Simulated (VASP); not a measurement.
# Li3SI (Pm-3m) in VASP: a series of runs

Li3SI is run at these levels: LDA, HSE06; tasks: single point.

All numbers are computed with VASP 6.6.1; they aren't measurements. Logs are shortened: lines on timing, memory, paths and dates and some standing lists are left out, and cuts for length are marked.

### 1 The cell of the first run

Symmetry: Pm-3m, No. 221, cubic system. Conventional cell: a = 4.737 Å, b = 4.737 Å, c = 4.737 Å, α = 90.00°, β = 90.00°, γ = 90.00°. Within 4.4 Å of I (site symmetry m-3m) lie 12 Li at 3.35 Å and 8 S at 4.10 Å. S (site symmetry m-3m) has 6 Li at 2.37 Å within 3.1 Å. Li (site symmetry 4/mmm) has 2 S at 2.37 Å within 3.1 Å.

### 2 Single point, LDA

The input, INCAR:

```
SYSTEM = Li3SI
PREC = Accurate
ENCUT = 520
EDIFF = 1E-7
ISMEAR = 0
SIGMA = 0.01
LREAL = .FALSE.
LASPH = .TRUE.
NELM = 60
ALGO = Normal
ISIF = 2
LWAVE = .FALSE.
LCHARG = .FALSE.
GGA = CA
NBANDS = 19
LUSENCCL = .FALSE.
```

The input, KPOINTS:

```
Automatic mesh
0
G
  4 4 4
  0 0 0
```

The input, POSCAR:

```
Li3SI
1.0
    4.7368166536      0.0000000000      0.0000000000
    0.0000000000      4.7368166536      0.0000000000
    0.0000000000      0.0000000000      4.7368166536
I S Li
1 1 3
Direct
    0.0000000000      0.0000000000      0.0000000000
    0.5000000000      0.5000000000      0.5000000000
    0.5000000000      0.5000000000      0.0000000000
    0.5000000000      0.0000000000      0.5000000000
    0.0000000000      0.5000000000      0.5000000000
```

Potentials or basis: VASP PAW LDA potentials, release 64 (I, S, Li_sv).

On the command line:

```sh
$ cat potpaw_LDA.64/I/POTCAR potpaw_LDA.64/S/POTCAR potpaw_LDA.64/Li_sv/POTCAR > POTCAR
$ mpirun -np 1 vasp_std > vasp.out
```

OUTCAR:

```text
SYSTEM = Li3SI
   PREC = Accurate
   ENCUT = 520
   EDIFF = 1E-7
   ISMEAR = 0
   LREAL = .FALSE.
   LASPH = .TRUE.
   NELM = 60
   ISIF = 2
   GGA = CA

 ion  position               nearest neighbor table
   1  0.000  0.000  0.000-
   2  0.500  0.500  0.500-   3 2.37   4 2.37   5 2.37   3 2.37   4 2.37   5 2.37
   3  0.500  0.500  0.000-   2 2.37   2 2.37
   4  0.500  0.000  0.500-   2 2.37   2 2.37
   5  0.000  0.500  0.500-   2 2.37   2 2.37

  LATTYP: Found a simple cubic cell.
 ALAT       =     4.7368166536

  Lattice vectors:

 A1 = (   4.7368166536,   0.0000000000,   0.0000000000)
 A2 = (   0.0000000000,   4.7368166536,   0.0000000000)
 A3 = (   0.0000000000,   0.0000000000,   4.7368166536)

Analysis of symmetry for initial positions (statically):
=====================================================================
 Subroutine PRICEL returns:
 Original cell was already a primitive cell.

 Routine SETGRP: Setting up the symmetry group for a
 simple cubic supercell.

 Subroutine GETGRP returns: Found 48 space group operations
 (whereof 48 operations were pure point group operations)
 out of a pool of 48 trial point group operations.

The static configuration has the point symmetry O_h .

Analysis of symmetry for dynamics (positions and initial velocities):
=====================================================================
 Subroutine PRICEL returns:
 Original cell was already a primitive cell.

 Routine SETGRP: Setting up the symmetry group for a
 simple cubic supercell.

 Subroutine GETGRP returns: Found 48 space group operations
 (whereof 48 operations were pure point group operations)
 out of a pool of 48 trial point group operations.

The dynamic configuration has the point symmetry O_h .

 Subroutine INISYM returns: Found 48 space group operations
 (whereof 48 operations are pure point group operations),
 and found     1 'primitive' translations

----------------------------------------------------------------------------------------

                                     Primitive cell

  volume of cell :     106.2820

  direct lattice vectors                    reciprocal lattice vectors
     4.736816654  0.000000000  0.000000000     0.211112245  0.000000000  0.000000000
     0.000000000  4.736816654  0.000000000     0.000000000  0.211112245  0.000000000
     0.000000000  0.000000000  4.736816654     0.000000000  0.000000000  0.211112245

  length of vectors
     4.736816654  4.736816654  4.736816654     0.211112245  0.211112245  0.211112245

  position of ions in fractional coordinates (direct lattice)
     0.000000000  0.000000000  0.000000000
     0.500000000  0.500000000  0.500000000
     0.500000000  0.500000000  0.000000000
     0.500000000  0.000000000  0.500000000
     0.000000000  0.500000000  0.500000000

  ion indices of the primitive-cell ions
   primitive index   ion index
                 1           1
                 2           2
                 3           3
                 4           4
                 5           5

----------------------------------------------------------------------------------------

 KPOINTS: Automatic mesh

Automatic generation of k-mesh.
 Grid dimensions read from file:
 generate k-points for:    4    4    4

 Generating k-lattice:

  Cartesian coordinates                     Fractional coordinates (reciprocal lattice)
     0.052778061  0.000000000  0.000000000     0.250000000  0.000000000  0.000000000
     0.000000000  0.052778061  0.000000000     0.000000000  0.250000000  0.000000000
     0.000000000  0.000000000  0.052778061     0.000000000  0.000000000  0.250000000

  Length of vectors
     0.052778061  0.052778061  0.052778061

  Shift w.r.t. Gamma in fractional coordinates (k-lattice)
     0.000000000  0.000000000  0.000000000

 Subroutine IBZKPT returns following result:
 ===========================================

 Found     10 irreducible k-points:

 Following reciprocal coordinates:
            Coordinates               Weight
  0.000000  0.000000  0.000000      1.000000
  0.250000  0.000000  0.000000      6.000000
  0.500000  0.000000  0.000000      3.000000
  0.250000  0.250000  0.000000     12.000000
  0.500000  0.250000  0.000000     12.000000
  0.500000  0.500000  0.000000      3.000000
  0.250000  0.250000  0.250000      8.000000
  0.500000  0.250000  0.250000     12.000000
  0.500000  0.500000  0.250000      6.000000
  0.500000  0.500000  0.500000      1.000000
   k-points           NKPTS =     10   k-points in BZ     NKDIM =     10   number of bands    NBANDS=     19
   number of dos      NEDOS =    301   number of ions     NIONS =      5
   total plane-waves  NPLWV =  46656
   dimension x,y,z NGX =    36 NGY =   36 NGZ =   36
   dimension x,y,z NGXF=    72 NGYF=   72 NGZF=   72
   ions per type =               1   1   3
   NGX,Y,Z   is equivalent  to a cutoff of  12.63, 12.63, 12.63 a.u.
   NGXF,Y,Z  is equivalent  to a cutoff of  25.27, 25.27, 25.27 a.u.
 SYSTEM =  Li3SI
   PREC   = accura    normal or accurate (medium, high low for compatibility)
   ISTART =      0    job   : 0-new  1-cont  2-samecut
   ICHARG =      2    charge: 1-file 2-atom 10-const
   ISPIN  =      1    spin polarized calculation?
   LNONCOLLINEAR =      F non collinear calculations
   LSORBIT =      F    spin-orbit coupling
   LASPH  =      T    aspherical Exc in radial PAW
   ENCUT  =  520.0 eV  38.22 Ry    6.18 a.u.   8.81  8.81  8.81*2*pi/ulx,y,z
   NELM   =     60;   NELMIN=  2; NELMDL= -5     # of ELM steps
   EDIFF  = 0.1E-06   stopping-criterion for ELM
   LREAL  =      F    real-space projection
   EDIFFG = 0.1E-05   stopping-criterion for IOM
   NSW    =      0    number of steps for IOM
   IBRION =     -1    ionic relax: 0-MD 1-quasi-New 2-CG
   NFREE  =      0    steps in history (QN), initial steepest desc. (CG)
   ISIF   =      2    stress and relaxation
   ISYM   =      2    0-nonsym 1-usesym 2-fastsym
   POTIM  = 0.5000    time-step for ionic-motion
   TEBEG  =    0.0;   TEEND  =   0.0 temperature during run
   PSTRESS=    0.0 pullay stress
   NELECT =      22.0000    total number of electrons
   NUPDOWN=      -1.0000    fix difference up-down
   EMIN   =  10.00;   EMAX   =-10.00  energy-range for DOS
   EFERMI =   0.00;   METHOD = LEGACY
   ISMEAR =     0;   SIGMA  =   0.01  broadening in eV -4-tet -1-fermi 0-gaus
   EFERMI_NEDOS =   21; number of points for ismear=-14 and -15
   IALGO  =     38    algorithm
   IMIX   =      4    mixing-type and parameters
     AMIX     =   0.40;   BMIX     =  1.00
     AMIX_MAG =   1.60;   BMIX_MAG =  1.00
  volume/ion in A,a.u.               =      21.26       143.45
  Fermi-wavevector in a.u.,A,eV,Ry     =   0.968417  1.830043 12.759977  0.937832
  Thomas-Fermi vector in A             =   2.098385
   LORBIT       =      0    0 simple, 1 ext, 2 COOP (PROOUT), +10 PAW based schemes
   GGA     = CA    functional components
   LHFCALC =     F    Hartree Fock is set to
   AEXX    =    0.0000 exact exchange contribution
   IVDW    =     0    specifies the selected vdW correction
   LEPSILON=     F    determine dielectric tensor
   LRPA    =     F    only Hartree local field effects (RPA)
 non-spin polarized calculation
 Gauss-broadening in eV      SIGMA  =   0.01
  energy-cutoff  :      520.00
  volume of cell :      106.28
 maximum number of plane-waves:      2897
 NGX is ok and might be reduce to    36
   NGX = 17   NGY = 17   NGZ = 17

 number of electron      21.9999972 magnetization

 Free energy of the ion-electron system (eV)
  ---------------------------------------------------
  ext. energy  EPLUGINS =         0.00000000
  ---------------------------------------------------
  free energy    TOTEN  =       -19.14228781 eV

  energy without entropy =      -19.14228781  energy(sigma->0) =      -19.14228781

 E-fermi :   1.6321     XC(G=0):  -8.4074

 val. band max:        1.5368431373   @ k =   0.5000   0.5000   0.0000
 cond. band min:       4.8352708420   @ k =   0.5000   0.5000   0.0000
 fundamental gap:      3.2984277047
 Fermi energy:         1.6321121005

 k-point     1 :       0.0000    0.0000    0.0000
  band No.  band energies     occupation
      1     -42.2002      2.00000
      2     -42.1920      2.00000
      3     -42.1920      2.00000
      4     -10.0460      2.00000
      5      -8.6345      2.00000
      6      -0.6069      2.00000
[... 11 lines left out ...]
     18      10.0354      0.00000
     19      10.0354      0.00000

 k-point     2 :       0.2500    0.0000    0.0000
  band No.  band energies     occupation
      1     -42.1991      2.00000
      2     -42.1930      2.00000
      3     -42.1920      2.00000
      4      -9.9650      2.00000
      5      -8.7289      2.00000
      6      -0.6074      2.00000
[... 11 lines left out ...]
     18       9.8151      0.00000
     19       9.8151      0.00000

 k-point     3 :       0.5000    0.0000    0.0000
  band No.  band energies     occupation
      1     -42.1974      2.00000
      2     -42.1946      2.00000
      3     -42.1920      2.00000
      4      -9.8697      2.00000
      5      -8.8374      2.00000
      6      -0.5756      2.00000
[... 11 lines left out ...]
     18       8.7765      0.00000
     19       8.8256      0.00000

 k-point     4 :       0.2500    0.2500    0.0000
  band No.  band energies     occupation
      1     -42.1981      2.00000
      2     -42.1933      2.00000
      3     -42.1925      2.00000
      4      -9.9006      2.00000
      5      -8.7831      2.00000
      6      -0.9946      2.00000
[... 99 lines left out ...]
     18      10.2455      0.00000
     19      10.3136      0.00000

 k-point     9 :       0.5000    0.5000    0.2500
  band No.  band energies     occupation
      1     -42.1947      2.00000
      2     -42.1946      2.00000
      3     -42.1946      2.00000
      4      -9.7454      2.00000
      5      -8.8659      2.00000
      6      -1.0865      2.00000
[... 11 lines left out ...]
     18      10.3407      0.00000
     19      10.5580      0.00000

 k-point    10 :       0.5000    0.5000    0.5000
  band No.  band energies     occupation
      1     -42.1946      2.00000
      2     -42.1946      2.00000
      3     -42.1946      2.00000
      4      -9.7032      2.00000
      5      -8.8798      2.00000
      6      -0.6539      2.00000
[... 11 lines left out ...]
     18      10.3107      0.00000
     19      10.4403      0.00000

------------------------ aborting loop because EDIFF is reached ----------------------------------------

  FORCE on cell =-STRESS in cart. coord.  units (eV):
  Direction    XX          YY          ZZ          XY          YZ          ZX
  --------------------------------------------------------------------------------------
  -------------------------------------------------------------------------------------
  Total       -1.4852702     -1.4852702     -1.4852702     -0.0000000     -0.0000000     -0.0000000
  in kB      -22.3901149    -22.3901149    -22.3901149     -0.0000000     -0.0000000     -0.0000000
  external PRESSURE =     -22.3901149 kB  Pullay stress =       0.0000000 kB

 VOLUME and BASIS-vectors are now :
 -----------------------------------------------------------------------------
  energy-cutoff  :      520.00
  volume of cell :      106.28
      direct lattice vectors                 reciprocal lattice vectors
     4.736816654  0.000000000  0.000000000     0.211112245  0.000000000  0.000000000
     0.000000000  4.736816654  0.000000000     0.000000000  0.211112245  0.000000000
     0.000000000  0.000000000  4.736816654     0.000000000  0.000000000  0.211112245

 POSITION                                       TOTAL-FORCE (eV/Angst)
 -----------------------------------------------------------------------------------
      0.00000      0.00000      0.00000         0.000000      0.000000      0.000000
      2.36841      2.36841      2.36841         0.000000      0.000000      0.000000
      2.36841      2.36841      0.00000         0.000000      0.000000      0.000000
      2.36841      0.00000      2.36841         0.000000      0.000000      0.000000
      0.00000      2.36841      2.36841         0.000000      0.000000      0.000000
 -----------------------------------------------------------------------------------
    total drift:                                0.000000      0.000000      0.000000

  FREE ENERGIE OF THE ION-ELECTRON SYSTEM (eV)
  ---------------------------------------------------
  free  energy   TOTEN  =       -19.1422878119 eV

  energy  without entropy=      -19.1422878119  energy(sigma->0) =      -19.14228781
```

Wall time 22 s (1 × NVIDIA H100 80GB with 1 thread of AMD EPYC 7R13 (Zen 3), shared host); peak memory 1.3 GiB.

Results:

```
Free energy            : -19.1423 eV
Band gap on the k mesh : 3.30 eV
```

Caveat: the cutoff is under 1.25 times the usual one of these potentials, so pressure, stress and relaxed cells hold a basis-set (Pulay) error; spin-orbit coupling is left out, which moves the levels of the heavy elements.

[end of part 1 of 2]
